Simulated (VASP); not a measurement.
# A VASP study of H2CO (PBEsol): structure first, properties next, part 4 of 8

What structure does H2CO take at this level, and what are its properties? The start is a computed cell from the Materials Project.

VASP 6.6.1; PBEsol; plane waves and PAW (H, C, O).

So far, gap on the k-mesh (eV): step 2 (relaxing cell and atoms (PBEsol)) 6.08.

## (5) Bands along the symmetry lines (PBEsol)

The mesh alone shows little of the dispersion and can miss band extrema, so KPOINTS_OPT adds a path through the symmetry points after the self-consistent cycle.

INCAR reads:

```
SYSTEM = H2CO
PREC = Accurate
ENCUT = 520
EDIFF = 1E-06
NELM = 100
ISMEAR = 0
SIGMA = 0.05
LREAL = Auto
ALGO = Fast
GGA = PS
NBANDS = 88
LORBIT = 11
LWAVE = .FALSE.
LCHARG = .FALSE.
KPAR = 8
```

POSCAR reads:

```
H2CO
1.0
    4.6672824672      2.6946567889      2.7024169027
   -4.6672824672      2.6946567889      2.7024169027
    0.0000000000     -5.3893135778      2.7024169027
H C O
12 6 6
Direct
    0.7381962262      0.4466305313      0.2368557559
    0.4466305313      0.2368557559      0.7381962262
    0.2368557559      0.7381962262      0.4466305313
    0.2381962262      0.7368557559      0.9466305313
    0.7368557559      0.9466305313      0.2381962262
    0.9466305313      0.2381962262      0.7368557559
    0.8114526817      0.6468711403      0.5275113833
    0.6468711403      0.5275113833      0.8114526817
    0.1468711403      0.3114526817      0.0275113833
    0.3114526817      0.0275113833      0.1468711403
    0.0275113833      0.1468711403      0.3114526817
    0.5275113833      0.8114526817      0.6468711403
    0.0091184385      0.1741950921      0.8904130547
    0.5091184385      0.3904130547      0.6741950921
    0.3904130547      0.6741950921      0.5091184385
    0.1741950921      0.8904130547      0.0091184385
    0.8904130547      0.0091184385      0.1741950921
    0.6741950921      0.5091184385      0.3904130547
    0.4822027244      0.6023781153      0.3151758562
    0.6023781153      0.3151758562      0.4822027244
    0.3151758562      0.4822027244      0.6023781153
    0.9822027244      0.8151758562      0.1023781153
    0.8151758562      0.1023781153      0.9822027244
    0.1023781153      0.9822027244      0.8151758562
```

KPOINTS reads:

```
Automatic mesh
0
Gamma
4 4 4
0 0 0
```

KPOINTS_OPT reads:

```
Line mode
12
Line-mode
Reciprocal
  0.00000000   0.00000000   0.00000000 GAMMA
  0.41714733  -0.58285267   0.41714733 P

  0.41714733  -0.58285267   0.41714733 P
  0.50000000  -0.50000000   0.50000000 Z

  0.50000000  -0.50000000   0.50000000 Z
  0.33429465   0.33429465   0.33429465 Q

  0.33429465   0.33429465   0.33429465 Q
  0.00000000   0.00000000   0.00000000 GAMMA

  0.00000000   0.00000000   0.00000000 GAMMA
  0.50000000  -0.50000000   0.00000000 F

  0.50000000  -0.50000000   0.00000000 F
  0.58285267  -0.41714733  -0.41714733 P1

  0.58285267  -0.41714733  -0.41714733 P1
  0.66570535  -0.33429465  -0.33429465 Q1

  0.66570535  -0.33429465  -0.33429465 Q1
  0.50000000   0.00000000   0.00000000 L

  0.50000000   0.00000000   0.00000000 L
  0.50000000  -0.50000000   0.50000000 Z
```

Potentials, in the order of the species: H, C and O (PBE family, release 64).

Command:

```sh
$ mpirun -np 8 vasp_std
```

Log:

```text
[... set-up lines as in an earlier step ...]
 entering main loop
       N       E                     dE             d eps       ncg     rms          rms(c)
DAV:   1     0.279900660242E+03    0.27990E+03   -0.33137E+04  2288   0.742E+02
DAV:   2    -0.125191955503E+03   -0.40509E+03   -0.38529E+03  2792   0.199E+02
DAV:   3    -0.147673349663E+03   -0.22481E+02   -0.22186E+02  2752   0.423E+01
DAV:   4    -0.147867226323E+03   -0.19388E+00   -0.19378E+00  2648   0.439E+00
DAV:   5    -0.147868866569E+03   -0.16402E-02   -0.16402E-02  2640   0.380E-01    0.189E+01
RMM:   6    -0.141746725559E+03    0.61221E+01   -0.47996E+00  2299   0.566E+00    0.975E+00
RMM:   7    -0.140449625126E+03    0.12971E+01   -0.16974E+00  2426   0.347E+00    0.361E+00
RMM:   8    -0.140393572573E+03    0.56053E-01   -0.15834E-01  2745   0.118E+00    0.102E+00
RMM:   9    -0.140400957481E+03   -0.73849E-02   -0.15273E-02  2602   0.395E-01    0.231E-01
RMM:  10    -0.140403482438E+03   -0.25250E-02   -0.30168E-03  2612   0.176E-01    0.619E-02
RMM:  11    -0.140403787948E+03   -0.30551E-03   -0.44138E-04  2704   0.646E-02    0.396E-02
RMM:  12    -0.140403840347E+03   -0.52399E-04   -0.60966E-05  2815   0.278E-02    0.769E-03
RMM:  13    -0.140403846415E+03   -0.60678E-05   -0.13700E-05  2787   0.130E-02    0.724E-03
RMM:  14    -0.140403845891E+03    0.52381E-06   -0.24620E-06  2706   0.499E-03
   1 F= -.14040385E+03 E0= -.14040385E+03  d E =-.220145E-13
 Start KPOINTS_OPT (optional k-point list driver)
k-point batch [1-13\108]
       N       E                     dE             ncg
DAV:   1    -0.281001459780E+04   -0.16442E+05     2288
DAV:   2    -0.783787293246E+04   -0.50279E+04     2784
DAV:   3    -0.811733902227E+04   -0.27947E+03     2768
DAV:   4    -0.811968238967E+04   -0.23434E+01     2672
DAV:   5    -0.811970121941E+04   -0.18830E-01     2656
DAV:   6    -0.811970144436E+04   -0.22494E-03     2720
DAV:   7    -0.811970144782E+04   -0.34633E-05     2368
DAV:   8    -0.811970144790E+04   -0.85299E-07     2176
[...]
k-point batch [105-108\108]
       N       E                     dE             ncg
DAV:   1     0.118091030826E+05   -0.82900E+04      704
DAV:   2     0.102522007630E+05   -0.15569E+04      864
DAV:   3     0.101642186481E+05   -0.87982E+02      856
DAV:   4     0.101634981026E+05   -0.72055E+00      808
DAV:   5     0.101634924647E+05   -0.56379E-02      800
DAV:   6     0.101634923989E+05   -0.65735E-04      832
DAV:   7     0.101634923979E+05   -0.98214E-06      720
```

It took 4.6 min on 8 MPI ranks of Intel Xeon Platinum 8259CL at 2.50GHz (Skylake/Cascade Lake), shared host; peak memory 4.5 GiB.

From OUTCAR (step 5):

```text
   k-points           NKPTS =     13   k-points in BZ     NKDIM =     13   number of bands    NBANDS=     88

   NELECT =      72.0000    total number of electrons

 E-fermi :  -0.5215

 k-point     4 :       0.2500    0.2500    0.0000
  band No.  band energies     occupation
    ...
     32      -1.7990      2.00000
     33      -1.7818      2.00000
     34      -1.7069      2.00000
     35      -1.5573      2.00000
     36      -1.5115      2.00000
     37       5.5079      0.00000
     38       5.5465      0.00000
     39       5.8904      0.00000
     40       6.4123      0.00000
     41       6.6445      0.00000
    ...

  Total       -0.0026834     -0.0026834     -0.0008634      0.0000000      0.0000000      0.0000000
  in kB       -0.0210824     -0.0210824     -0.0067837      0.0000000      0.0000000      0.0000000
  external PRESSURE =      -0.0163162 kB  Pullay stress =       0.0000000 kB

 POSITION                                       TOTAL-FORCE (eV/Angst)
 -----------------------------------------------------------------------------------
      1.36082      1.91621      3.84198         0.004268     -0.002562      0.002284
      0.97908     -2.13661      3.84198        -0.004353     -0.002415      0.002284
     -2.33990      0.22040      3.84198         0.000085      0.004978      0.002284
     -2.32738     -2.47426      5.19319        -0.000085      0.004978      0.002284
     -0.97908      3.25270      5.19319         0.004353     -0.002415      0.002284
      3.30646     -0.77845      5.19319        -0.004268     -0.002562      0.002284
      0.76815      1.08676      5.36655         0.004011     -0.003400      0.000997
      0.55709     -1.20862      5.36655        -0.004950     -0.001773      0.000997
     -0.76815      1.08676      1.31293        -0.004011     -0.003400      0.000997
      1.32523      0.12186      1.31293        -0.000939      0.005173      0.000997
     -0.55709     -1.20862      1.31293         0.004950     -0.001773      0.000997
     -1.32523      0.12186      5.36655         0.000939      0.005173      0.000997
     -0.77046     -4.30475      2.90166        -0.006028      0.001917     -0.001311
      0.55403     -1.20952      4.25287        -0.001354     -0.006179     -0.001311
     -1.32449      0.12495      4.25287        -0.004674      0.004262     -0.001311
     -3.34279      2.81961      2.90166         0.004674      0.004262     -0.001311
      4.11325      1.48514      2.90166         0.001354     -0.006179     -0.001311
      0.77046      1.08457      4.25287         0.006028      0.001917     -0.001311
     -0.56089      1.22399      3.78273        -0.007767     -0.002087     -0.001970
      1.34045     -0.12625      3.78273         0.002076      0.007770     -0.001970
     -0.77956     -1.09774      3.78273         0.005691     -0.005683     -0.001970
      0.77956      4.29157      5.13393        -0.005691     -0.005683     -0.001970
      3.32683     -2.82091      5.13393        -0.002076      0.007770     -0.001970
     -4.10639     -1.47067      5.13393         0.007767     -0.002087     -0.001970
 -----------------------------------------------------------------------------------
    total drift:                               -0.000000      0.000001      0.000345

  FREE ENERGIE OF THE ION-ELECTRON SYSTEM (eV)
  ---------------------------------------------------
  free  energy   TOTEN  =      -140.4038458908 eV

  energy  without entropy=     -140.4038458908  energy(sigma->0) =     -140.40384589

[... 12 parts as in an earlier step ...]

[... 4 further parts left out ...]
```

Numbers from this step:

```
SCF cycles                        : 14
bands                             : 88
Fermi energy                      : -0.5215 eV
pressure                          : -0.001632 GPa
least gap on mesh and path        : 6.079 eV
least direct gap on mesh and path : 6.103 eV
```

The electronic bands at the labelled points (eV, zero at the valence-band top; v1 is the highest filled band, c1 the lowest empty one):

| point | v4 | v3 | v2 | v1 | c1 | c2 | c3 | c4 |
| --- | --- | --- | --- | --- | --- | --- | --- | --- |
| Γ | -1.17 | -0.84 | -0.84 | 0.00 | 6.31 | 6.67 | 6.67 | 7.08 |
| 0.55 of the way | -1.05 | -0.93 | -0.86 | -0.08 | 6.12 | 6.38 | 6.69 | 7.03 |
| P | -1.10 | -0.93 | -0.93 | -0.27 | 6.45 | 6.45 | 6.45 | 7.07 |
| 0.45 of the way | -1.08 | -0.98 | -0.98 | -0.50 | 6.60 | 6.64 | 6.64 | 6.97 |
| Z | -1.03 | -1.03 | -0.81 | -0.81 | 6.80 | 6.80 | 6.90 | 6.90 |
| 0.55 of the way | -0.97 | -0.94 | -0.90 | -0.19 | 6.26 | 6.40 | 6.58 | 6.82 |
| Q | -1.09 | -0.87 | -0.87 | -0.03 | 6.21 | 6.21 | 6.21 | 7.24 |
| 0.55 of the way | -0.94 | -0.94 | -0.84 | -0.70 | 6.24 | 6.47 | 6.47 | 7.43 |
| Γ | -1.17 | -0.84 | -0.84 | 0.00 | 6.31 | 6.67 | 6.67 | 7.08 |
| 0.55 of the way | -1.08 | -0.91 | -0.85 | 0.00 | 6.21 | 6.33 | 6.52 | 7.12 |
| F | -0.98 | -0.88 | -0.88 | -0.01 | 6.27 | 6.31 | 6.59 | 6.71 |
| 0.45 of the way | -1.01 | -0.90 | -0.88 | -0.08 | 6.26 | 6.33 | 6.49 | 6.90 |
| P1 | -1.10 | -0.93 | -0.93 | -0.27 | 6.45 | 6.45 | 6.45 | 7.07 |
| 0.55 of the way | -1.10 | -0.89 | -0.89 | -0.09 | 6.29 | 6.29 | 6.30 | 7.17 |
| Q1 | -1.09 | -0.87 | -0.87 | -0.03 | 6.21 | 6.21 | 6.21 | 7.24 |
| 0.45 of the way | -1.02 | -0.93 | -0.90 | -0.19 | 6.12 | 6.28 | 6.33 | 7.26 |
| L | -1.00 | -1.00 | -0.76 | -0.76 | 6.45 | 6.45 | 6.57 | 6.57 |
| 0.45 of the way | -0.97 | -0.97 | -0.75 | -0.75 | 6.45 | 6.45 | 6.84 | 6.84 |
| Z | -1.03 | -1.03 | -0.81 | -0.81 | 6.80 | 6.80 | 6.90 | 6.90 |

Of the projections kept (H, C, O), the largest for each band there; the rest of the weight can lie on other orbitals:

| point | v4 | v3 | v2 | v1 | c1 | c2 | c3 | c4 |
| --- | --- | --- | --- | --- | --- | --- | --- | --- |
| Γ | O 0.89 | O 0.89 | O 0.89 | O 0.69 | C 0.62 | C 0.56 | C 0.56 | C 0.50 |
| P | O 0.93 | O 0.87 | O 0.87 | O 0.68 | C 0.42 | C 0.56 | C 0.55 | O 0.42 |
| Z | O 0.91 | O 0.91 | O 0.68 | O 0.68 | O 0.45 | O 0.45 | C 0.55 | C 0.55 |
| Q | O 0.92 | O 0.85 | O 0.85 | O 0.69 | C 0.55 | C 0.55 | C 0.50 | C 0.44 |
| Γ | O 0.89 | O 0.89 | O 0.89 | O 0.69 | C 0.62 | C 0.56 | C 0.56 | C 0.50 |
| F | O 0.90 | O 0.82 | O 0.90 | O 0.69 | C 0.50 | C 0.55 | C 0.50 | C 0.52 |

The path finds the gap of the mesh within 0.02 eV, so the mesh comes close to both band edges.

## (6) Density of states (PBEsol)

A density of states needs more k-points than a total energy; ISMEAR = -5 takes tetrahedra, and LORBIT projects the states on the PAW spheres. The mesh is finer than in the run before.

INCAR: that of step 5 with these lines changed.

```diff
@@ -5,3 +5,3 @@
 NELM = 100
-ISMEAR = 0
+ISMEAR = -5
 SIGMA = 0.05
@@ -15 +15,2 @@
 KPAR = 8
+NEDOS = 2001
```

POSCAR is that of step 5.

KPOINTS reads:

```
Automatic mesh
0
Gamma
6 6 6
0 0 0
```

Command:

```sh
$ mpirun -np 8 vasp_std
```

Log:

```text
[... set-up lines as in an earlier step ...]
 entering main loop
       N       E                     dE             d eps       ncg     rms          rms(c)
DAV:   1     0.279527012337E+03    0.27953E+03   -0.33111E+04  5632   0.742E+02
DAV:   2    -0.125663554827E+03   -0.40519E+03   -0.38601E+03  6912   0.198E+02
DAV:   3    -0.147677205102E+03   -0.22014E+02   -0.21728E+02  6696   0.418E+01
DAV:   4    -0.147867165404E+03   -0.18996E+00   -0.18988E+00  6496   0.435E+00
DAV:   5    -0.147868787274E+03   -0.16219E-02   -0.16218E-02  6488   0.377E-01    0.189E+01
RMM:   6    -0.141746652711E+03    0.61221E+01   -0.47959E+00  5661   0.566E+00    0.975E+00
RMM:   7    -0.140449506792E+03    0.12971E+01   -0.16966E+00  5969   0.347E+00    0.361E+00
RMM:   8    -0.140393484844E+03    0.56022E-01   -0.15854E-01  6748   0.118E+00    0.102E+00
RMM:   9    -0.140400870116E+03   -0.73853E-02   -0.15259E-02  6395   0.395E-01    0.231E-01
RMM:  10    -0.140403395018E+03   -0.25249E-02   -0.30106E-03  6420   0.176E-01    0.619E-02
RMM:  11    -0.140403701438E+03   -0.30642E-03   -0.44089E-04  6668   0.645E-02    0.396E-02
RMM:  12    -0.140403753621E+03   -0.52183E-04   -0.60766E-05  6974   0.278E-02    0.768E-03
RMM:  13    -0.140403759685E+03   -0.60641E-05   -0.13646E-05  6865   0.130E-02    0.722E-03
RMM:  14    -0.140403759161E+03    0.52441E-06   -0.24506E-06  6696   0.498E-03
   1 F= -.14040376E+03 E0= -.14040376E+03  d E =0.000000E+00
```

Elapsed: 1.9 min, on 8 MPI ranks; peak memory 4.4 GiB; 15 min of CPU time.

Parts of OUTCAR (step 6):

```text
   k-points           NKPTS =     32   k-points in BZ     NKDIM =     32   number of bands    NBANDS=     88

   NELECT =      72.0000    total number of electrons

 E-fermi :  -0.7672

 k-point     2 :       0.1667   -0.0000    0.0000
  band No.  band energies     occupation
    ...
     32      -1.9384      2.00000
     33      -1.9281      2.00000
     34      -1.6465      2.00000
     35      -1.6344      2.00000
     36      -0.8832      2.00000
     37       5.5274      0.00000
     38       5.8510      0.00000
     39       5.8780      0.00000
     40       6.0978      0.00000
     41       6.5125      0.00000
    ...

  Total       -0.0028721     -0.0028721     -0.0003084      0.0000000      0.0000000      0.0000000
  in kB       -0.0225648     -0.0225648     -0.0024232      0.0000000      0.0000000      0.0000000
  external PRESSURE =      -0.0158510 kB  Pullay stress =       0.0000000 kB

 POSITION                                       TOTAL-FORCE (eV/Angst)
 -----------------------------------------------------------------------------------
      1.36082      1.91621      3.84198         0.004262     -0.002565      0.002287
      0.97908     -2.13661      3.84198        -0.004352     -0.002408      0.002287
     -2.33990      0.22040      3.84198         0.000090      0.004973      0.002287
     -2.32738     -2.47426      5.19319        -0.000090      0.004973      0.002287
     -0.97908      3.25270      5.19319         0.004352     -0.002408      0.002287
      3.30646     -0.77845      5.19319        -0.004262     -0.002565      0.002287
      0.76815      1.08676      5.36655         0.004013     -0.003405      0.000987
      0.55709     -1.20862      5.36655        -0.004955     -0.001772      0.000987
     -0.76815      1.08676      1.31293        -0.004013     -0.003405      0.000987
      1.32523      0.12186      1.31293        -0.000943      0.005178      0.000987
     -0.55709     -1.20862      1.31293         0.004955     -0.001772      0.000987
     -1.32523      0.12186      5.36655         0.000943      0.005178      0.000987
     -0.77046     -4.30475      2.90166        -0.006022      0.001922     -0.001297
      0.55403     -1.20952      4.25287        -0.001346     -0.006177     -0.001297
     -1.32449      0.12495      4.25287        -0.004676      0.004254     -0.001297
     -3.34279      2.81961      2.90166         0.004676      0.004254     -0.001297
      4.11325      1.48514      2.90166         0.001346     -0.006177     -0.001297
      0.77046      1.08457      4.25287         0.006022      0.001922     -0.001297
     -0.56089      1.22399      3.78273        -0.007760     -0.002068     -0.001976
      1.34045     -0.12625      3.78273         0.002089      0.007754     -0.001976
     -0.77956     -1.09774      3.78273         0.005671     -0.005686     -0.001976
      0.77956      4.29157      5.13393        -0.005671     -0.005686     -0.001976
      3.32683     -2.82091      5.13393        -0.002089      0.007754     -0.001976
     -4.10639     -1.47067      5.13393         0.007760     -0.002068     -0.001976
 -----------------------------------------------------------------------------------
    total drift:                               -0.000000      0.000001      0.000349

  FREE ENERGIE OF THE ION-ELECTRON SYSTEM (eV)
  ---------------------------------------------------
  free  energy   TOTEN  =      -140.4037591611 eV

  energy  without entropy=     -140.4037591611  energy(sigma->0) =     -140.40375916

[... 9 parts as in an earlier step ...]

[... 7 further parts left out ...]
```

This step gave:

```
irreducible k-points           : 32
Fermi energy                   : -0.7672 eV
pressure                       : -0.001585 GPa
conduction bottom at k         : 0.5, 0.1667, 0.1667
least direct gap at k          : -0.3333, 0.1667, 0.1667
gap on the k-mesh              : 6.094 eV
least direct gap on the k-mesh : 6.128 eV
```

The density of states has structure finer than the step of the table below, so its rows give means over 1 eV, whole bins alone (the curve runs from -12.0 to 8.10 eV). Peaks (eV: height): total -11.9: 41.6, -7.3: 24.0, -6.1: 20.2, -0.9: 26.8; O p -11.9: 9.91, -7.3: 10.1, -2.2: 5.79, -0.9: 17.4; C p -7.3: 6.44, -6.1: 5.02, -5.9: 4.60, -4.3: 4.59; H s -11.9: 4.24, -6.1: 3.53, -5.9: 3.05, -4.3: 2.94; O s -11.9: 2.26, -9.2: 0.800, -8.7: 1.08, -5.1: 1.05.

States under -12.0 eV and over 8.1 eV are left out. Table of density of states by energy, zero at the valence-band top; means over each step; values in states/eV/cell:

| energy (eV) | total | O p | C p | H s | O s | C s | H p |
| --- | --- | --- | --- | --- | --- | --- | --- |
| -10 | 0 | 0 | 0 | 0 | 0 | 0 | 0 |
| -9 | 4.00 | 0.326 | 0.489 | 0.786 | 0.428 | 0.616 | 0.0582 |
| -8 | 1.41 | 0.413 | 0.346 | 0.150 | 0.0236 | 0.0129 | 0.0126 |
| -7 | 6.59 | 2.51 | 1.75 | 0.490 | 0.0400 | 0.0648 | 0.0504 |
| -6 | 8.00 | 1.76 | 2.06 | 1.41 | 0.122 | 0.174 | 0.106 |
| -5 | 7.71 | 2.45 | 1.27 | 0.987 | 0.422 | 0.242 | 0.0573 |
| -4 | 4.29 | 1.28 | 1.07 | 0.690 | 0.0713 | 0.0102 | 0.0435 |
| -3 | 0.318 | 0.113 | 0.0570 | 0.0534 | 0.00811 | 3.5e-4 | 0.00191 |
| -2 | 7.99 | 3.01 | 1.45 | 1.29 | 0.232 | 0.0109 | 0.0567 |
| -1 | 10.1 | 6.34 | 0.360 | 0.649 | 0.0151 | 0.0465 | 0.0332 |
| 0 | 1.56 | 0.799 | 0.114 | 0.243 | 0.00487 | 0.00235 | 0.00720 |
| 1 | 0 | 0 | 0 | 0 | 0 | 0 | 0 |
| 2 | 0 | 0 | 0 | 0 | 0 | 0 | 0 |
| 3 | 0 | 0 | 0 | 0 | 0 | 0 | 0 |
| 4 | 0 | 0 | 0 | 0 | 0 | 0 | 0 |
| 5 | 0 | 0 | 0 | 0 | 0 | 0 | 0 |
| 6 | 4.00 | 0.148 | 0.505 | 0.0390 | 0.232 | 0.154 | 0.140 |
| 7 | 5.07 | 0.291 | 0.672 | 0.0424 | 0.286 | 0.172 | 0.178 |

The gap on this mesh is 6.09 eV. In the top eV of the valence band the largest shares in the PAW spheres are O p 61 % and H s 8 %. The rest lies in smaller channels or between the spheres.

(Continued in part 5 of 8.)

[Lines on the potential files, build, host, timing and source positions are cut from VASP's logs without a mark.]

[Logs are printed without paths, hosts, clocks, repeated set-up lines and the standing remarks that a program may print on its own settings, such as how far it seeks lower states.]

[Hosts, paths, dates, database ids (printed as entryN), source tags and the programs' standing remarks are cut or masked in the printed files.]

[A measured line is paired with the nearest computed mode of its activity, which favours agreement.]

[In band tables of VASP the shares of atoms and orbitals are scaled to a sum of 1 inside the atoms' spheres.]
